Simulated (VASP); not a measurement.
# SiTe (P1) in VASP: single point with PBE

Aim: the single point of SiTe with PBE.

Everything below comes from runs of VASP 6.6.1. Logs are shortened: lines on timing, memory, paths and dates and some standing lists are left out, and cuts for length are marked.

## (1) The crystal as given

The typed cell holds 2 atoms: a = 4.089 Å, b = 4.013 Å, c = 4.079 Å, α = 61.93°, β = 60.83°, γ = 61.02°.

The cell was built by a generator and needn't be a form met in nature.

## (2) Single point, PBE, collinear spin, typed start

Contents of INCAR:

```
SYSTEM = SiTe
  PREC = Accurate
  ENCUT = 520
  EDIFF = 1E-7
  ISMEAR = -1
  SIGMA = 0.0594
  LREAL = .False.
  LASPH = .True.
  NELM = 150
  ALGO = Normal
  ISIF = 2
  LWAVE = .False.
  LCHARG = .False.
  ISPIN = 2
  MAGMOM = 0.5 0.5
  LORBIT = 11
  GGA = PE
  NBANDS = 16
  NELECT = 9.0
```

Contents of KPOINTS:

```
Automatic mesh
0
Gamma
  5 5 5
  0.5 0.5 0.5
```

Contents of POSCAR:

```
SiTe
1.0
   -0.0559240000      2.9069380000      2.8756870000
    2.8157330000     -0.0388940000      2.8586570000
    2.8467620000      2.9209370000     -0.0699240000
Si Te
1 1
Direct
    0.9515420000      0.9892300000      0.0357420000
    0.2590810000      0.2717430000      0.2573280000
```

Potentials or basis: VASP PAW PBE potentials, release 64 (Si, Te).

Run with:

```bash
$ cat potpaw_PBE.64/Si/POTCAR potpaw_PBE.64/Te/POTCAR > POTCAR
$ mpirun -np 1 vasp_std > vasp.out
```

OUTCAR:

```text
SYSTEM = SiTe
   PREC = Accurate
   ENCUT = 520
   EDIFF = 1E-7
   ISMEAR = -1
   LREAL = .False.
   LASPH = .True.
   NELM = 150
   ISIF = 2
   ISPIN = 2
   LORBIT = 11
   GGA = PE
   NELECT = 9.0

 ion  position               nearest neighbor table
   1  0.952  0.989  0.036-   2 2.34   2 2.42   2 2.66   2 2.67
   2  0.259  0.272  0.257-   1 2.34   1 2.42   1 2.66   1 2.67

  LATTYP: Found a triclinic cell.
 ALAT       =     6.9803240049
 B/A-ratio  =     0.5748591241
 C/A-ratio  =     0.5924518040
 COS(alpha) =     0.0149354543
 COS(beta)  =     0.3062350234
 COS(gamma) =     0.8586892823

  Lattice vectors:

 A1 = (  -2.7598090000,  -2.8680440000,  -5.7343440000)
 A2 = (  -2.8157330000,   0.0388940000,  -2.8586570000)
 A3 = (   2.9026860000,   0.0139990000,  -2.9456110000)

Analysis of symmetry for initial positions (statically):
=====================================================================
 Subroutine PRICEL returns:
 Original cell was already a primitive cell.

 Routine SETGRP: Setting up the symmetry group for a
 triclinic supercell.

 Subroutine GETGRP returns: Found  1 space group operations
 (whereof  1 operations were pure point group operations)
 out of a pool of  2 trial point group operations.

The static configuration has the point symmetry C_1 .

Analysis of symmetry for dynamics (positions and initial velocities):
=====================================================================
 Subroutine PRICEL returns:
 Original cell was already a primitive cell.

 Routine SETGRP: Setting up the symmetry group for a
 triclinic supercell.

 Subroutine GETGRP returns: Found  1 space group operations
 (whereof  1 operations were pure point group operations)
 out of a pool of  2 trial point group operations.

The dynamic configuration has the point symmetry C_1 .

Analysis of structural, dynamic, and magnetic symmetry:
=====================================================================
 Subroutine PRICEL returns:
 Original cell was already a primitive cell.

 Routine SETGRP: Setting up the symmetry group for a
 triclinic supercell.

 Subroutine GETGRP returns: Found  1 space group operations
 (whereof  1 operations were pure point group operations)
 out of a pool of  2 trial point group operations.

The overall configuration has the point symmetry C_1 .

 Subroutine INISYM returns: Found  1 space group operations
 (whereof  1 operations are pure point group operations),
[... 120 lines left out ...]
   LORBIT       =     11    0 simple, 1 ext, 2 COOP (PROOUT), +10 PAW based schemes
   GGA     = PE    functional components
   LHFCALC =     F    Hartree Fock is set to
   AEXX    =    0.0000 exact exchange contribution
   IVDW    =     0    specifies the selected vdW correction
   LEPSILON=     F    determine dielectric tensor
   LRPA    =     F    only Hartree local field effects (RPA)
 spin polarized calculation
  energy-cutoff  :      520.00
  volume of cell :       48.67
 maximum number of plane-waves:      1326
   NGX = 15   NGY = 15   NGZ = 15

 number of electron      10.0000000 magnetization       1.0000000

 number of electron       9.0000000 magnetization       0.0001660

 number of electron       9.0000000 magnetization      -0.0000261

 Free energy of the ion-electron system (eV)
  ---------------------------------------------------
  ext. energy  EPLUGINS =         0.00000000
  ---------------------------------------------------
  free energy    TOTEN  =       -13.97634107 eV

  energy without entropy =      -13.96284589  energy(sigma->0) =      -13.96959348

 E-fermi :   7.3906     XC(G=0):  -9.1462

 val. band max:        7.3840544965   @ k =   0.1000  -0.1000   0.1000
 cond. band min:       7.4195974900   @ k =  -0.3000   0.1000   0.1000
 fundamental gap:      0.0355429935
 Fermi energy:         7.3905996533

 spin component 1

 k-point     1 :       0.1000    0.1000    0.1000
  band No.  band energies     occupation
      1      -7.0520      1.00000
      2       3.5539      1.00000
      3       4.0860      1.00000
      4       5.0483      1.00000
      5       6.3326      1.00000
      6       8.0694      0.00001
[... 435 lines left out ...]
      5       8.2610      0.00000
      6       8.8615      0.00000
[... 8 lines left out ...]
     15      21.0374      0.00000
     16      22.4215      0.00000

 [... further k-points ...]

 spin component 2

 k-point     1 :       0.1000    0.1000    0.1000
  band No.  band energies     occupation
      1      -7.0521      1.00000
      2       3.5539      1.00000
      3       4.0859      1.00000
      4       5.0482      1.00000
      5       6.3326      1.00000
      6       8.0693      0.00001
[... 435 lines left out ...]
      5       8.2610      0.00000
      6       8.8615      0.00000
[... 8 lines left out ...]
     15      21.0373      0.00000
     16      22.4215      0.00000

 [... further k-points ...]

------------------------ aborting loop because EDIFF is reached ----------------------------------------

  FORCE on cell =-STRESS in cart. coord.  units (eV):
  Direction    XX          YY          ZZ          XY          YZ          ZX
  --------------------------------------------------------------------------------------
  -------------------------------------------------------------------------------------
  Total       -5.7059024     -5.7999686     -6.7971771     -4.5339757     -0.0178764     -1.5067741
  in kB     -187.8519295   -190.9488157   -223.7792989   -149.2693059     -0.5885324    -49.6065996
  external PRESSURE =    -200.8600147 kB  Pullay stress =       0.0000000 kB

 VOLUME and BASIS-vectors are now :
 -----------------------------------------------------------------------------
  energy-cutoff  :      520.00
  volume of cell :       48.67
      direct lattice vectors                 reciprocal lattice vectors
    -0.055924000  2.906938000  2.875687000    -0.171523451  0.171267952  0.171278169
     2.815733000 -0.038894000  2.858657000     0.176778284 -0.168138054  0.173403102
     2.846762000  2.920937000 -0.069924000     0.173055308  0.169669911 -0.168148330

 POSITION                                       TOTAL-FORCE (eV/Angst)
 -----------------------------------------------------------------------------------
      2.83394      2.83200      5.56171        -0.805751      0.317140      2.419811
      1.48322      1.49420      1.50386         0.805751     -0.317140     -2.419811
 -----------------------------------------------------------------------------------
    total drift:                                0.000152     -0.000285     -0.000020

  FREE ENERGIE OF THE ION-ELECTRON SYSTEM (eV)
  ---------------------------------------------------
  free  energy   TOTEN  =       -13.9763410672 eV

  energy  without entropy=      -13.9628458873  energy(sigma->0) =      -13.96959348

 total charge

# of ion       s       p       d       tot
------------------------------------------
    1        0.833   0.708   0.000   1.541
    2        1.371   1.879   0.081   3.331
--------------------------------------------------
tot          2.203   2.588   0.081   4.872

 magnetization (x)

# of ion       s       p       d       tot
------------------------------------------
    1       -0.000  -0.000   0.000  -0.000
    2       -0.000  -0.000  -0.000  -0.000
--------------------------------------------------
tot         -0.000  -0.000  -0.000  -0.000
```

OSZICAR:

```text
N       E                     dE             d eps       ncg     rms          rms(c)
DAV:   1     0.138785453604E+02    0.13879E+02   -0.32953E+03  4032   0.436E+02
DAV:   2    -0.125785696002E+02   -0.26457E+02   -0.25251E+02  5552   0.810E+01
DAV:   3    -0.137044486793E+02   -0.11259E+01   -0.11214E+01  5144   0.154E+01
DAV:   4    -0.137189718160E+02   -0.14523E-01   -0.14522E-01  5472   0.202E+00
DAV:   5    -0.137192760241E+02   -0.30421E-03   -0.30421E-03  5416   0.290E-01    0.102E+01
DAV:   6    -0.139844143662E+02   -0.26514E+00   -0.25291E-01  5280   0.160E+00    0.628E+00
DAV:   7    -0.139758491113E+02    0.85653E-02   -0.40668E-02  5088   0.806E-01    0.334E+00
DAV:   8    -0.139760205708E+02   -0.17146E-03   -0.62974E-03  5480   0.356E-01    0.469E-01
DAV:   9    -0.139763253219E+02   -0.30475E-03   -0.16279E-03  5192   0.154E-01    0.225E-01
DAV:  10    -0.139763351635E+02   -0.98416E-05   -0.28320E-04  5536   0.656E-02    0.104E-01
DAV:  11    -0.139763408851E+02   -0.57216E-05   -0.42516E-05  5544   0.274E-02    0.338E-02
DAV:  12    -0.139763402139E+02    0.67123E-06   -0.82461E-06  5104   0.119E-02    0.116E-02
DAV:  13    -0.139763407887E+02   -0.57482E-06   -0.17623E-06  5088   0.638E-03    0.471E-03
DAV:  14    -0.139763408996E+02   -0.11093E-06   -0.18304E-07  5472   0.204E-03    0.182E-03
DAV:  15    -0.139763410134E+02   -0.11379E-06   -0.59491E-08  4600   0.120E-03    0.889E-04
DAV:  16    -0.139763410672E+02   -0.53760E-07   -0.12100E-08  2976   0.547E-04
   1 F= -.13976341E+02 E0= -.13969593E+02  d E =-.134952E-01  mag=    -0.0000
```

It took 66 s on 1 thread of Intel Xeon 6975P-C (Granite Rapids), shared host; peak memory 0.23 GiB.

What came out:

| Item | Value |
| --- | --- |
| Free energy | -13.9763 eV |
| Largest force | 2.570 eV/Å |
| Band gap on the k mesh | none (metal or under the smearing width) |
| Net moment | 0.00 μB per cell |
| Valence electrons inside the program's atomic spheres | Si 1.54; Te 3.33 |

Forces in eV/Å, atoms in the order of the input:
```
Si  -0.806  0.317  2.420
Te   0.806 -0.317 -2.420
```

Caveat: the k mesh is coarse (spacing up to 0.38 Å⁻¹), so the values aren't converged; the cell carries a net charge on a neutralising background, which shifts energy and pressure; the cell is charged against a uniform background, so pressure and absolute levels hang on convention; forces of over 1 eV/Å show positions far from the minimum, so gaps and moduli don't describe the material at rest.
